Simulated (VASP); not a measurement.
# A VASP study of BiPd (rev-vdW-DF2): structure first, properties next, part 5 of 6

How well does rev-vdW-DF2 reproduce what experiment finds for BiPd? The cell is relaxed first, and properties follow on it. The start is a computed cell from the Materials Project.

VASP 6.6.1; rev-vdW-DF2; plane waves and PAW (Bi_d, Pd).

Still holding for the runs below: The k-mesh is coarse for a metal.

So far. Step 3 (Second relaxation): It ends with a largest force of 0.008 eV/Å and a pressure of 0.07 GPa. Step 4 (Single point with fields (rev-vdW-DF2)): In this run the pressure is 0.10 GPa, small enough to go on.

## Step 5: Bands along the symmetry lines (rev-vdW-DF2)

Levels along the symmetry lines show where the bands peak and cross; KPOINTS_OPT computes them in the converged potential.

Input file INCAR:

```
SYSTEM = BiPd
PREC = Accurate
ENCUT = 400
EDIFF = 1E-06
NELM = 100
ISMEAR = 1
SIGMA = 0.2
LREAL = .FALSE.
ALGO = Normal
GGA = MK
AGGAC = 0
LUSE_VDW = .TRUE.
PARAM1 = 0.1234
PARAM2 = 0.711357
ZAB_VDW = -1.8867
LASPH = .TRUE.
NBANDS = 144
LORBIT = 11
LWAVE = .FALSE.
LCHARG = .FALSE.
KPAR = 4
NCORE = 2
```

Input file POSCAR:

```
BiPd
1.0
    5.6943111108      0.0000000000      0.0036469384
    0.0000000000     10.7328846351      0.0000000000
   -1.0959212094      0.0000000000      5.5917222785
Bi Pd
8 8
Direct
    0.1140046082      0.2880919369      0.1568742260
    0.8859953918      0.7880919369      0.8431257740
    0.6452238251      0.2937806157      0.5988864561
    0.3547761749      0.7937806157      0.4011135439
    0.1143581375      0.5080727137      0.6576688885
    0.8856418625      0.0080727137      0.3423311115
    0.6465042895      0.5027237630      0.0992131098
    0.3534957105      0.0027237630      0.9007868902
    0.1673573345      0.5610908741      0.1750307134
    0.8326426655      0.0610908741      0.8249692866
    0.5921772042      0.5663972950      0.5860278242
    0.4078227958      0.0663972950      0.4139721758
    0.8343935474      0.7349451923      0.3262438094
    0.1656064526      0.2349451923      0.6737561906
    0.4080401313      0.7299996092      0.9144166053
    0.5919598687      0.2299996092      0.0855833947
```

Input file KPOINTS:

```
Automatic mesh
0
Gamma
4 2 4
0 0 0
```

Input file KPOINTS_OPT:

```
Line mode
12
Line-mode
Reciprocal
  0.00000000   0.00000000   0.00000000 GAMMA
  0.00000000   0.00000000   0.50000000 Y

  0.00000000   0.00000000   0.50000000 Y
 -0.41963411   0.00000000   0.58049840 H

 -0.41963411   0.00000000   0.58049840 H
 -0.50000000   0.00000000   0.50000000 C

 -0.50000000   0.00000000   0.50000000 C
 -0.50000000   0.50000000   0.50000000 E

 -0.50000000   0.50000000   0.50000000 E
 -0.58036589   0.50000000   0.41950160 M1

 -0.58036589   0.50000000   0.41950160 M1
 -0.50000000   0.50000000   0.00000000 A

 -0.50000000   0.50000000   0.00000000 A
 -0.50000000   0.00000000   0.00000000 X

 -0.50000000   0.00000000   0.00000000 X
 -0.58036589   0.00000000   0.41950160 H1

 -0.41963411   0.50000000   0.58049840 M
  0.00000000   0.50000000   0.50000000 D

  0.00000000   0.50000000   0.50000000 D
  0.00000000   0.50000000   0.00000000 Z

  0.00000000   0.00000000   0.50000000 Y
  0.00000000   0.50000000   0.50000000 D
```

The projector-augmented-wave data sets are Bi_d and Pd (PBE family, release 64).

The run is started by

```bash
> mpirun -np 8 vasp_std
```

What it wrote:

```text
[... set-up lines as in an earlier step ...]
 entering main loop
       N       E                     dE             d eps       ncg     rms          rms(c)
DAV:   1     0.231051867140E+04    0.23105E+04   -0.77733E+04  5760   0.145E+03
DAV:   2     0.292391902531E+03   -0.20181E+04   -0.19197E+04  5760   0.441E+02
DAV:   3    -0.154307233881E+02   -0.30782E+03   -0.28885E+03  6192   0.175E+02
DAV:   4    -0.341383547085E+02   -0.18708E+02   -0.18384E+02  6656   0.457E+01
DAV:   5    -0.349739856896E+02   -0.83563E+00   -0.83510E+00  7424   0.876E+00    0.120E+01
DAV:   6    -0.341608923074E+02    0.81309E+00   -0.12822E+00  6872   0.449E+00    0.646E+00
DAV:   7    -0.339737075108E+02    0.18718E+00   -0.50450E-01  7824   0.311E+00    0.177E+00
DAV:   8    -0.339501823644E+02    0.23525E-01   -0.18419E-01  6576   0.171E+00    0.730E-01
DAV:   9    -0.339455347281E+02    0.46476E-02   -0.26964E-02  6672   0.873E-01    0.283E-01
DAV:  10    -0.339449455797E+02    0.58915E-03   -0.42594E-03  6280   0.386E-01    0.118E-01
DAV:  11    -0.339448467662E+02    0.98813E-04   -0.61981E-04  7152   0.114E-01    0.430E-02
DAV:  12    -0.339448779205E+02   -0.31154E-04   -0.15802E-04  7648   0.436E-02    0.107E-02
DAV:  13    -0.339448745011E+02    0.34193E-05   -0.15037E-05  6752   0.178E-02    0.560E-03
DAV:  14    -0.339448729720E+02    0.15291E-05   -0.28673E-06  4832   0.770E-03    0.174E-03
DAV:  15    -0.339448728161E+02    0.15586E-06   -0.40566E-07  3368   0.379E-03
   1 F= -.33944873E+02 E0= -.33939806E+02  d E =-.151999E-01
 Start KPOINTS_OPT (optional k-point list driver)
k-point batch [1-20\132]
       N       E                     dE             ncg
DAV:   1     0.384432129355E+05   -0.88304E+04     5760
DAV:   2    -0.194923166393E+04   -0.40392E+05     5760
DAV:   3    -0.820602189661E+04   -0.62568E+04     6184
DAV:   4    -0.859112304162E+04   -0.38510E+03     6584
DAV:   5    -0.860856962470E+04   -0.17447E+02     7528
DAV:   6    -0.860913400674E+04   -0.56438E+00     8024
DAV:   7    -0.860914464317E+04   -0.10636E-01     8064
DAV:   8    -0.860914489647E+04   -0.25330E-03     8000
DAV:   9    -0.860914490175E+04   -0.52814E-05     5008
DAV:  10    -0.860914490263E+04   -0.87448E-06     3832
[...]
k-point batch [121-132\132]
       N       E                     dE             ncg
DAV:   1     0.343008253711E+05   -0.15900E+05     3456
DAV:   2     0.100582501293E+05   -0.24243E+05     3456
DAV:   3     0.635679502083E+04   -0.37015E+04     3696
DAV:   4     0.612828400221E+04   -0.22851E+03     3960
DAV:   5     0.611788039048E+04   -0.10404E+02     4592
DAV:   6     0.611755427195E+04   -0.32612E+00     4752
DAV:   7     0.611754797511E+04   -0.62968E-02     4904
DAV:   8     0.611754783197E+04   -0.14315E-03     4736
DAV:   9     0.611754782882E+04   -0.31482E-05     3000
DAV:  10     0.611754782828E+04   -0.54001E-06     2264
```

The job ended after 8.5 min (8 MPI ranks of AMD EPYC 7R43, shared host; peak memory 5.5 GiB; 67 min of CPU time).

OUTCAR, selected parts (step 5):

```text
   k-points           NKPTS =     20   k-points in BZ     NKDIM =     20   number of bands    NBANDS=    144

   NELECT =     200.0000    total number of electrons

 E-fermi :   9.4054

 k-point     2 :       0.2500    0.0000   -0.0000
  band No.  band energies     occupation
    ...
     97       8.2053      2.00000
     98       8.5108      2.00000
     99       8.5851      2.00000
    100       8.7883      2.00011
    101       9.2978      1.78093
    102       9.5736      0.00046
    103       9.6819     -0.06479
    104       9.9925     -0.00027
    105      10.5166     -0.00000
    106      10.6365     -0.00000
    ...

Total vdW correction in eV:     33.1681462

  Total        0.2257914      0.1859237      0.2141825      0.0000000      0.0000000     -0.0049837
  in kB        1.0584253      0.8715407      1.0040074      0.0000000      0.0000000     -0.0233618
  external PRESSURE =       0.9779911 kB  Pullay stress =       0.0000000 kB

 POSITION                                       TOTAL-FORCE (eV/Angst)
 -----------------------------------------------------------------------------------
      0.47726      3.09206      0.87761         0.000455      0.004347      0.003007
      4.12113      8.45850      4.71776        -0.000455      0.004347     -0.003007
      3.01777      3.15311      3.35116         0.003683      0.001613      0.004322
      1.58062      8.51956      2.24421        -0.003683      0.001613     -0.004322
     -0.06956      5.45309      3.67792        -0.000268     -0.003307      0.000022
      4.66795      0.08664      1.91745         0.000268     -0.003307     -0.000022
      3.57267      5.39568      0.55713        -0.001637     -0.004446      0.003951
      1.02572      0.02923      5.03824         0.001637     -0.004446     -0.003951
      0.76116      6.02212      0.97933        -0.004801     -0.001383     -0.003509
      3.83723      0.65568      4.61604         0.004801     -0.001383      0.003509
      2.72980      6.07908      3.27906         0.005892     -0.002528      0.004390
      1.86859      0.71263      2.31630        -0.005892     -0.002528     -0.004390
      4.39376      7.88808      1.82731        -0.000617      0.003854     -0.001765
      0.20463      2.52164      3.76806         0.000617      0.003854      0.001765
      1.32138      7.83500      5.11465        -0.005297      0.001849     -0.005463
      3.27701      2.46856      0.48072         0.005297      0.001849      0.005463
 -----------------------------------------------------------------------------------
    total drift:                               -0.000002     -0.003716      0.000005

  FREE ENERGIE OF THE ION-ELECTRON SYSTEM (eV)
  ---------------------------------------------------
  free  energy   TOTEN  =       -33.9448728161 eV

  energy  without entropy=      -33.9296729023  energy(sigma->0) =      -33.93980618

Total vdW correction in eV:     33.1681187

[... 13 parts as in an earlier step ...]

[... 3 further parts left out ...]
```

Within 0.02 Å the cell has space group P2_1/c; at a tight tolerance a small distortion makes it P2_1. Spin-orbit coupling is off here; with elements this heavy it splits and shifts levels by tenths of an eV or more.

This step gave:

- bands: 144
- pressure: 0.09780 GPa

The electronic bands at the labelled points (eV, zero at the Fermi level; # counts the bands kept):

| point | #49 | #50 | #51 | #52 | #53 | #54 | #55 | #56 |
| --- | --- | --- | --- | --- | --- | --- | --- | --- |
| Γ | -1.44 | -1.31 | -1.27 | -0.67 | 0.24 | 0.40 | 0.46 | 0.79 |
| 0.45 of the way | -1.09 | -1.08 | -0.95 | -0.80 | 0.06 | 0.33 | 0.69 | 0.74 |
| Y | -1.05 | -1.05 | -0.56 | -0.55 | -0.05 | -0.05 | 0.44 | 0.45 |
| 0.55 of the way | -0.79 | -0.79 | -0.27 | -0.24 | 0.09 | 0.48 | 1.11 | 1.50 |
| H | -0.39 | -0.38 | -0.30 | 0.30 | 1.17 | 1.87 | 1.92 | 2.56 |
| 0.55 of the way | -0.30 | -0.26 | -0.12 | 0.22 | 1.66 | 2.20 | 2.25 | 2.61 |
| C | -0.26 | -0.26 | 0.07 | 0.08 | 2.03 | 2.03 | 2.43 | 2.44 |
| 0.45 of the way | 0.01 | 0.01 | 0.34 | 0.34 | 1.93 | 1.93 | 2.06 | 2.07 |
| E | 0.85 | 0.85 | 0.95 | 0.95 | 1.15 | 1.15 | 1.24 | 1.24 |
| 0.45 of the way | 0.79 | 0.79 | 0.96 | 0.96 | 1.07 | 1.07 | 1.33 | 1.33 |
| M1 | 0.65 | 0.65 | 0.84 | 0.84 | 0.96 | 0.96 | 1.48 | 1.48 |
| 0.55 of the way | -0.45 | -0.45 | 0.01 | 0.01 | 0.69 | 0.69 | 1.02 | 1.02 |
| A | -0.64 | -0.64 | -0.43 | -0.43 | 0.05 | 0.05 | 0.56 | 0.56 |
| 0.45 of the way | -0.77 | -0.67 | -0.41 | -0.39 | -0.16 | -0.16 | 0.10 | 0.51 |
| X | -1.04 | -1.00 | -0.76 | -0.64 | -0.28 | -0.15 | 0.18 | 0.51 |
| 0.45 of the way | -0.79 | -0.72 | -0.39 | -0.29 | -0.19 | 0.31 | 0.68 | 1.17 |
| H1 | -0.39 | -0.38 | -0.30 | 0.30 | 1.17 | 1.87 | 1.92 | 2.56 |
| jump to M | 0.65 | 0.65 | 0.84 | 0.84 | 0.96 | 0.96 | 1.48 | 1.48 |
| 0.45 of the way | -0.06 | -0.06 | 0.04 | 0.04 | 0.94 | 0.94 | 1.02 | 1.02 |
| D | -0.49 | -0.49 | -0.18 | -0.18 | 0.07 | 0.07 | 0.34 | 0.34 |
| 0.45 of the way | -0.82 | -0.82 | -0.69 | -0.69 | -0.09 | -0.09 | 0.48 | 0.48 |
| Z | -1.45 | -1.45 | -1.25 | -1.25 | 0.27 | 0.27 | 0.56 | 0.56 |
| jump to Y | -1.05 | -1.05 | -0.56 | -0.55 | -0.05 | -0.05 | 0.44 | 0.45 |
| 0.55 of the way | -0.55 | -0.55 | -0.45 | -0.44 | 0.04 | 0.05 | 0.31 | 0.32 |
| D | -0.49 | -0.49 | -0.18 | -0.18 | 0.07 | 0.07 | 0.34 | 0.34 |

Of the projections kept (Bi, Pd), the largest for each band there; the rest of the weight can lie on other orbitals:

| point | #49 | #50 | #51 | #52 | #53 | #54 | #55 | #56 |
| --- | --- | --- | --- | --- | --- | --- | --- | --- |
| Γ | Pd 0.77 | Pd 0.87 | Pd 0.83 | Bi 0.57 | Pd 0.51 | Bi 0.50 | Bi 0.52 | Pd 0.52 |
| Y | Pd 0.74 | Pd 0.74 | Pd 0.78 | Pd 0.78 | Pd 0.64 | Pd 0.64 | Bi 0.61 | Bi 0.61 |
| H | Pd 0.70 | Pd 0.75 | Pd 0.70 | Pd 0.56 | Pd 0.54 | Bi 0.55 | Bi 0.59 | Bi 0.59 |
| C | Pd 0.71 | Pd 0.71 | Pd 0.65 | Pd 0.65 | Bi 0.53 | Bi 0.53 | Bi 0.61 | Bi 0.62 |
| E | Bi 0.50 | Bi 0.50 | Bi 0.54 | Bi 0.54 | Bi 0.50 | Bi 0.50 | Bi 0.52 | Bi 0.52 |
| M1 | Pd 0.52 | Pd 0.52 | Pd 0.51 | Pd 0.51 | Bi 0.52 | Bi 0.52 | Bi 0.59 | Bi 0.59 |

There is no gap at this level.

(Continued in part 6 of 6.)

[Lines on the potential files, build, host, timing and source positions are cut from VASP's logs without a mark.]

[Logs are printed without paths, hosts, clocks, repeated set-up lines and the standing remarks that a program may print on its own settings, such as how far it seeks lower states.]

[Hosts, paths, dates, database ids (printed as entryN), source tags and the programs' standing remarks are cut or masked in the printed files.]

[A measured line is paired with the nearest computed mode of its activity, which favours agreement.]

[In band tables of VASP the shares of atoms and orbitals are scaled to a sum of 1 inside the atoms' spheres.]
